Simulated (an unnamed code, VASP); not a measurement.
## Cross-check of MgS between VASP and the unnamed code

Aim: how closely do two programs agree when they are given the same cell, functional and k mesh? The cell is generated by rule, not measured, and may not be a known phase. The structure shown is the end of the unnamed-code relaxation below.

Calculated with the unnamed code; plane waves, with VASP 6.6.1 beside it; PBE.

The structure was built from a prototype and need not be the compound's stable phase.

**1. The structure**

Symmetry: I4/mmm, No. 139, tetragonal system. Conventional cell: a = 3.677 Å, b = 3.677 Å, c = 5.249 Å, α = 90.00°, β = 90.00°, γ = 90.00°. Nearest to S lie 6 Mg at 2.60 to 2.62 Å. Nearest to Mg lie 6 S at 2.60 to 2.62 Å. Farther neighbours and most contacts between anions are not listed.

**2. The unnamed code: relaxation, PBE**

The unnamed code runs on its default PAW (the set named soft_2) files.

This run makes the geometry at which the two programs are then compared.

The input, input.yaml:

```yaml
crystal:
  lattice:
    - [3.677, 0.0, 0.0]
    - [0.0, 3.677, 0.0]
    - [0.0, 0.0, 5.2509557118]
  atoms:
    - { symbol: S, position: [0.0, 0.0, 0.0] }
    - { symbol: Mg, position: [0.5, 0.5, 0.0] }
    - { symbol: S, position: [0.5, 0.5, 0.5] }
    - { symbol: Mg, position: [0.0, 0.0, 0.5] }
kpoints:
  mp_grid: { grid: [6, 6, 4] }
scf:
  occupations: { method: fixed }
  max_iter: 120
hamiltonian:
  xc: pbe
output: {}
relax:
  f_tol: 0.01
  max_steps: 40
  cell: { fix: [a, b, angles] }
```

On the command line:

```sh
dft run input.yaml --threads 4 --pin off --max-ram 10240MiB --backend cpu --events-out ev --progress --plain --runs-dir out
```

Numbers of over 12 decimals in the logs are rounded to 6 here.

What it wrote:

```text
Engine: dft, aarch64-unknown-linux-gnu
Pseudopotentials: kind: paw
Pseudopotential: S, paw, valence charge 6, recommended cutoff 420 eV (normal), S.paw
Pseudopotential: Mg, paw, valence charge 10, recommended cutoff 420 eV (normal), Mg.paw
Functional definition: PBE
  parameter kappa = 0.804
  parameter beta = 0.066725
  exchange = pbe_x(kappa = kappa, mu = beta*pi^2/3)
  correlation = pbe_c(beta = beta)
Crystal: 4 atoms, lattice volume = 70.995 Å³
Basis set: ecut = 420 eV, 1409 PW (Γ), exchange–correlation on 50×50×72 points (8 copies of the dense FFT grid, shifted against one another)
Bands: 20, of which v1, the nominal top of the filled ones, is band 16 counted from 1 (15 counted from 0)
Symmetry: 32 space group operations
Space group: I4/mmm (ITA 139), of the structure as read, at distance tolerance 4.1e-5 Å
k-points: 30 of 144
Non-local potential: S, projectors of the file, l = 0: 2, l = 1: 2, l = 2: 2
Non-local potential: Mg, projectors of the file, l = 0: 3, l = 1: 2, l = 2: 1
PAW form: soft (Blöchl's): semilocal exchange-correlation on the pseudo side does not see the compensation charge
PAW one-centre angular grid: S, 110 points (default); XC on 64 Gauss nodes
PAW one-centre angular grid: Mg, 110 points (default); XC on 64 Gauss nodes
Initial density: superposition of atomic densities (neutral atoms: chi_scale 0, normalization atom), corrected by the library's trained network
Initial wavefunctions: pseudopotential atomic-orbital guess
Functional: x = pbe(κ = 0.804, μ = 0.219515), c = pbe(β = 0.066725)
SCF iter   1: F=—  HF=-5657.495522 eV  |F-HF|=—  |Δ(HF+E_count)|=         —  Δρ=4.67e-4  dr2=8.89e-5  ethr=1.77e-3  ⟨swp⟩=5.0  Hψ=2511  notcnv=0  defer=57
preconditioner: auto → none  [insulator: Δε(μ)=2.722 eV  Ē_g=10.171 eV  n_scr=14 (ndim 8)  ℏωp=17.6 eV  f_vac=0.000  ε∞_Penn≈4.0]
SCF iter   2: F=—  HF=-5657.493583 eV  |F-HF|=—  |Δ(HF+E_count)|=   1.94e-3  Δρ=3.43e-4  dr2=1.17e-4  ethr=2.78e-7  ⟨swp⟩=3.0  Hψ=1510  notcnv=0  defer=60
SCF iter   3: F=—  HF=-5657.493608 eV  |F-HF|=—  |Δ(HF+E_count)|=   2.50e-5  Δρ=1.68e-4  dr2=2.47e-5  ethr=2.78e-7  ⟨swp⟩=2.0  Hψ=840  notcnv=0  defer=60
SCF iter   4: F=—  HF=-5657.493607 eV  |F-HF|=—  |Δ(HF+E_count)|=   8.64e-7  Δρ=5.32e-5  dr2=2.01e-6  ethr=7.72e-8  ⟨swp⟩=2.0  Hψ=818  notcnv=0  defer=60
SCF iter   5: F=—  HF=-5657.493608 eV  |F-HF|=—  |Δ(HF+E_count)|=   5.81e-7  Δρ=2.60e-5  dr2=6.04e-7  ethr=6.27e-9  ⟨swp⟩=2.5  Hψ=779  notcnv=0  defer=60
SCF iter   6: F=-5657.493607 eV  HF=-5657.493607 eV  |F-HF|=7.29e-9  |Δ(HF+E_count)|=   2.17e-7  Δρ=3.58e-6  dr2=1.06e-8  ethr=3.13e-10  ⟨swp⟩=3.0  Hψ=2206  notcnv=0
SCF 1 converged in 6 iterations: F = -5657.493607 eV  dr2 = 1.06e-8
  greatest PAW one-centre occupation: 1.000 electrons in one spin orbital (limit 2), on the Mg atom at site 3 (counted from 0), in its partial waves of l = 0
relax step   1: F+E_penalty+E_count = -5657.49360732 eV  Δ(F+E_penalty+E_count) = +0.000e0 eV  max|allowed force component| = 1.334e-29 eV/Å  Δτ_max = 0.0000 Å  P = +0.575 GPa  Ω = 70.995 Å³  fix = [a, b, alpha, beta, gamma]  reactions: a +0.913, b +0.913 GPa  (6 SCF iters, dr2 threshold 1.00e-7 eV, accepted)
[...]
relax step   2: F+E_penalty+E_count = -5657.49362150 eV  Δ(F+E_penalty+E_count) = -1.419e-5 eV  max|allowed force component| = 1.180e-28 eV/Å  Δτ_max = 0.0000 Å  P = +0.606 GPa  Ω = 70.965 Å³  energy of the carried Pulay correction = +7.917e-7 eV  fix = [a, b, alpha, beta, gamma]  reactions: a +0.930, b +0.930 GPa  (3 SCF iters, dr2 threshold 2.52e-8 eV, accepted)
[...]
relax step   3: F+E_penalty+E_count = -5657.49362075 eV  Δ(F+E_penalty+E_count) = +7.544e-7 eV  max|allowed force component| = 1.173e-28 eV/Å  Δτ_max = 0.0000 Å  P = +0.606 GPa  Ω = 70.965 Å³  fix = [a, b, alpha, beta, gamma]  reactions: a +0.930, b +0.930 GPa  stress off target by 4.35e-2 GPa on what of the cell is left free  SCF on the basis re-selected at this cell (its energy is not comparable with the rows above)  (5 SCF iters)
basis re-selected at this cell: Δ(F+E_penalty+E_count) = +7.544e-7 eV, ΔP = +0.000 GPa vs the last step (what re-selecting the basis moved, of the pressure what is left beyond the Pulay correction that the steps carried, after the strain that the cell walked since its last selection, with what the two solves' SCF thresholds leave and, on support functions, any second-order correction that the steps lacked; it is no m [...]
SCF converged after 5 iterations
Free energy (F): -5657.493621 eV
Harris-Foulkes:  -5657.493621 eV  (|F-HF|=1.82e-12)
Internal energy: -5657.493621 eV  (E = F + TS)
E sigma→0 (E₀):  -5657.493621 eV
Fermi energy:    6.330086 eV
--- Per-component energies (eV) ---
  E_band       = -666.298030
  E_kinetic    = 370.210681
  E_local      = -3339.397479  (includes V_loc(G=0)·N_el)
  E_nonlocal   = 246.798725
  E_hartree    = 1188.661502
  E_xc         = -255.325069
  E_vxc        = -253.851989  (∫ρ·V_xc dr)
  E_paw        = -1786.196835  (= ΣΔE_a)
  E_vpaw       = -67.380975  (= ΣTr[D̂ρ^β])
  E_aug_tail   = -0.000004  (compensation charges beyond the density's cutoff)
  E_ewald      = -2082.245142
  E_smearing   = -0.000000  (= −TS)
  E_closure    = 0.000000  (closes the sum)
  Σ components = -5657.493621   (vs F -5657.493621, Δ=0.00e0)
--- Forces (eV/Å), atoms counted from 1 ---
  atom   1  S     -0.00000000    -0.00000000     0.00000000
  atom   2  Mg    -0.00000000    -0.00000000     0.00000000
  atom   3  S     -0.00000000    -0.00000000     0.00000000
  atom   4  Mg    -0.00000000    -0.00000000    -0.00000000
  max |Σ_I F_I| component: 5.22e-28 eV/Å
--- Stress (GPa, compression-positive) ---
        0.930269       0.000000      -0.000000
        0.000000       0.930269       0.000000
       -0.000000       0.000000      -0.043510
  P = ⅓ Tr σ = 0.6057 GPa (6.057 kbar)
--- Relaxed structure (2 steps of the walk, 2 accepted, 1 SCFs on fresh bases) ---
  F+E_penalty+E_count = -5657.49362075 eV   max|allowed force component| = 1.173e-28 eV/Å   (the final SCF, on the basis selected at the relaxed cell)
  cell:  # Å, volume = 70.9648 Å³
    - [3.677, 0, 0.0]
    - [0, 3.677, 0.0]
    - [0.0, 0.0, 5.248751]
  atoms:
    - { symbol: S, position: [0, 0, 0.0] }
    - { symbol: Mg, position: [0.5, 0.5, 0.0] }
    - { symbol: S, position: [0.5, 0.5, 0.500000] }
    - { symbol: Mg, position: [0, 0, 0.500000] }
```

Wall time 1.6 s (4 threads of Arm Neoverse V1, shared host); peak memory 0.35 GiB.

**3. VASP: single point, PBE**

The same cell, functional and mesh now go to VASP, with its own data sets.

Lines of VASP's logs that name or quote its potential files are left out.

The input, INCAR:

```
SYSTEM = MgS
PREC = Accurate
ENCUT = 600
EDIFF = 1E-06
NELM = 120
ISMEAR = 0
SIGMA = 0.01
LREAL = .FALSE.
ALGO = Normal
GGA = PE
NBANDS = 14
LORBIT = 11
LWAVE = .FALSE.
LCHARG = .FALSE.
ISIF = 2
LASPH = .TRUE.
GGA_COMPAT = .FALSE.
EFERMI = MIDGAP
```

The input, POSCAR:

```
MgS
1.0
    3.6770000000      0.0000000000      0.0000000000
    0.0000000000      3.6770000000      0.0000000000
    0.0000000000      0.0000000000      5.2487512689
S Mg
2 2
Direct
    0.0000000000      0.0000000000      0.0000000000
    0.5000000000      0.5000000000      0.5000000000
    0.5000000000      0.5000000000      0.0000000000
    0.0000000000      0.0000000000      0.5000000000
```

The input, KPOINTS:

```
Automatic mesh
0
Gamma
6 6 4
0 0 0
```

PAW data sets: S and Mg (PBE family, release 64).

On the command line:

```sh
mpirun -np 1 vasp_std
```

What it wrote:

```text
[banner, memory and clock lines left out]
running    1 mpi-ranks, on    1 nodes
 distrk:  each k-point on    1 cores,    1 groups
 distr:  one band on    1 cores,    1 groups

 POSCAR found type information on POSCAR S Mg
 POSCAR found :  2 types and       4 ions
 LDA part: xc-table for (Slater+PW92), standard interpolation
 POSCAR, INCAR and KPOINTS ok, starting setup
 FFT: planning ... GRIDC
 FFT: planning ... GRID_SOFT
 FFT: planning ... GRID
 WAVECAR not read
 entering main loop
       N       E                     dE             d eps       ncg     rms          rms(c)
DAV:   1     0.564621561484E+02    0.56462E+02   -0.66824E+03   840   0.104E+03
DAV:   2    -0.130987427366E+02   -0.69561E+02   -0.62727E+02  1204   0.153E+02
DAV:   3    -0.177741857367E+02   -0.46754E+01   -0.46444E+01  1098   0.407E+01
DAV:   4    -0.178214185902E+02   -0.47233E-01   -0.47216E-01  1026   0.509E+00
DAV:   5    -0.178221164117E+02   -0.69782E-03   -0.69775E-03  1116   0.622E-01    0.619E+00
DAV:   6    -0.170850196262E+02    0.73710E+00   -0.12679E+00   924   0.552E+00    0.477E+00
DAV:   7    -0.170037209313E+02    0.81299E-01   -0.36717E-01  1032   0.309E+00    0.308E+00
DAV:   8    -0.170039626172E+02   -0.24169E-03   -0.25906E-02   966   0.114E+00    0.115E+00
DAV:   9    -0.170035107737E+02    0.45184E-03   -0.15021E-03  1026   0.296E-01    0.147E-01
DAV:  10    -0.170035906092E+02   -0.79836E-04   -0.24732E-04  1074   0.985E-02    0.174E-02
DAV:  11    -0.170035868802E+02    0.37290E-05   -0.23452E-05  1014   0.263E-02    0.126E-02
DAV:  12    -0.170035865427E+02    0.33745E-06   -0.11257E-06   800   0.672E-03
   1 F= -.17003587E+02 E0= -.17003587E+02  d E =0.000000E+00
```

Parts of OUTCAR (step 3):

```text
ion  position               nearest neighbor table
   1  0.000  0.000  0.000-   3 2.60   3 2.60   3 2.60   3 2.60   4 2.62   4 2.62
   2  0.500  0.500  0.500-   4 2.60   4 2.60   4 2.60   4 2.60   3 2.62   3 2.62
   3  0.500  0.500  0.000-   1 2.60   1 2.60   1 2.60   1 2.60   2 2.62   2 2.62
   4  0.000  0.000  0.500-   2 2.60   2 2.60   2 2.60   2 2.60   1 2.62   1 2.62

  LATTYP: Found a simple tetragonal cell.
 ALAT       =     3.6770000000
 C/A-ratio  =     1.4274547917

 Subroutine GETGRP returns: Found 16 space group operations
 (whereof 16 operations were pure point group operations)

The static configuration has the point symmetry D_4h.

 Found     30 irreducible k-points:

   k-points           NKPTS =     30   k-points in BZ     NKDIM =     30   number of bands    NBANDS=     14

   dimension x,y,z NGX =    30 NGY =   30 NGZ =   42
   dimension x,y,z NGXF=    60 NGYF=   60 NGZF=   84

   ENCUT  =  600.0 eV  44.10 Ry    6.64 a.u.   7.34  7.34 10.48*2*pi/ulx,y,z

   NELECT =      16.0000    total number of electrons

 k-points in reciprocal lattice and weights: Automatic mesh
   0.00000000  0.00000000  0.00000000       0.007
   0.16666667  0.00000000  0.00000000       0.028
   0.33333333  0.00000000  0.00000000       0.028
   0.50000000  0.00000000  0.00000000       0.014
   0.16666667  0.16666667  0.00000000       0.028
   0.33333333  0.16666667  0.00000000       0.056
   0.50000000  0.16666667  0.00000000       0.028
   0.33333333  0.33333333  0.00000000       0.028
   0.50000000  0.33333333  0.00000000       0.028
[...]
0.50000000  0.33333333  0.50000000       0.028
   0.50000000  0.50000000  0.50000000       0.007

 average (electrostatic) potential at core
       1 -86.1902       2 -86.1902       3 -36.9790       4 -36.9790

 E-fermi :   5.0441

 k-point     1 :       0.0000    0.0000    0.0000
  band No.  band energies     occupation
    ...
      4       2.0208      2.00000
      5       2.0208      2.00000
      6       3.6458      2.00000
      7       3.6458      2.00000
      8       3.6855      2.00000
      9       6.4512      0.00000
     10       7.3107      0.00000
     11       8.0988      0.00000
     12      11.5547      0.00000
     13      11.6504      0.00000
    ...

 k-point     2 :       0.1667    0.0000    0.0000
  band No.  band energies     occupation
    ...
      4       1.1229      2.00000
      5       2.1664      2.00000
      6       2.5395      2.00000
      7       3.3670      2.00000
      8       3.6117      2.00000
      9       7.1242      0.00000
     10       8.2806      0.00000
     11       9.2186      0.00000
     12      11.1058      0.00000
     13      11.9421      0.00000
    ...

 k-point     3 :       0.3333    0.0000    0.0000
  band No.  band energies     occupation
    ...
      4       0.3760      2.00000
      5       0.9311      2.00000
      6       2.4865      2.00000
      7       2.5589      2.00000
      8       3.4415      2.00000
      9       8.1181      0.00000
     10       9.5866      0.00000
     11      10.8532      0.00000
     12      11.1930      0.00000
     13      11.3797      0.00000
    ...

  Total        0.2923740      0.2923740     -0.1366637      0.0000000      0.0000000     -0.0000000
  in kB        6.6009436      6.6009436     -3.0854647      0.0000000      0.0000000     -0.0000000
  external PRESSURE =       3.3721409 kB  Pullay stress =       0.0000000 kB

  energy-cutoff  :      600.00
  volume of cell :       70.96
      direct lattice vectors                 reciprocal lattice vectors
     3.677000000  0.000000000  0.000000000     0.271960838  0.000000000  0.000000000
     0.000000000  3.677000000  0.000000000     0.000000000  0.271960838  0.000000000
     0.000000000  0.000000000  5.248751269     0.000000000  0.000000000  0.190521507

 POSITION                                       TOTAL-FORCE (eV/Angst)
 -----------------------------------------------------------------------------------
      0.00000      0.00000      0.00000         0.000000      0.000000     -0.000000
      1.83850      1.83850      2.62438        -0.000000     -0.000000      0.000000
      1.83850      1.83850      0.00000        -0.000000     -0.000000      0.000000
      0.00000      0.00000      2.62438         0.000000      0.000000     -0.000000
 -----------------------------------------------------------------------------------
    total drift:                                0.000000     -0.000000     -0.000000

  FREE ENERGIE OF THE ION-ELECTRON SYSTEM (eV)
  ---------------------------------------------------
  free  energy   TOTEN  =       -17.0035865427 eV

  energy  without entropy=      -17.0035865427  energy(sigma->0) =      -17.00358654

 total charge
# of ion       s       p       d       tot
------------------------------------------
    1        1.314   2.500   0.000   3.813
    2        1.314   2.500   0.000   3.813
    3        0.136   0.126   0.039   0.301
    4        0.136   0.126   0.039   0.301
--------------------------------------------------
tot          2.899   5.251   0.078   8.228

[... 3 further parts left out ...]
```

The run ends at a pressure of 0.34 GPa.

**4. Side by side**

Known differences besides the potentials themselves: fixed occupations in the unnamed code, narrow Gaussian smearing in VASP; the data sets hold 32 valence electrons in the unnamed code (on its default PAW (the set named soft_2) files) and 16 in VASP; the cutoff is 420 eV in the unnamed code and 600 eV in VASP; the unnamed code's pressure holds a Pulay correction, VASP's none. Total energies have different zeros and are not compared.

Compared:

| quantity | unnamed code | VASP | difference |
| --- | --- | --- | --- |
| pressure (GPa) | 0.61 | 0.34 | +0.27 |
| gap on the k mesh (eV) | 2.732 | 2.717 | +0.015 |

A gap on the mesh is an upper bound, since the band edges may lie between its points.

**5. What came out**

```yaml
difference_in_gap_on_the_k_mesh_single_point_pbe: 0.015 eV
```

**Reading.** The difference in gap on the k mesh is 0.015 eV (single point, PBE), within the 0.08 eV picked in this series as the mark of a large difference. The data sets hold unlike numbers of valence electrons (32 in the unnamed code and 16 in VASP), so part of the differences may come from the potentials. How closely two codes agree says nothing of how well the functional describes the real material.

[Lines on the potential files, build, host, timing and source positions are cut from VASP's logs without a mark.]

[Logs are printed without paths, hosts, clocks, repeated set-up lines and the standing remarks that a program may print on its own settings, such as how far it seeks lower states.]

[Hosts, paths, dates, database ids (printed as entryN), source tags and the programs' standing remarks are cut or masked in the printed files.]

[VASP runs that did not converge can be left out without a line of their own.]
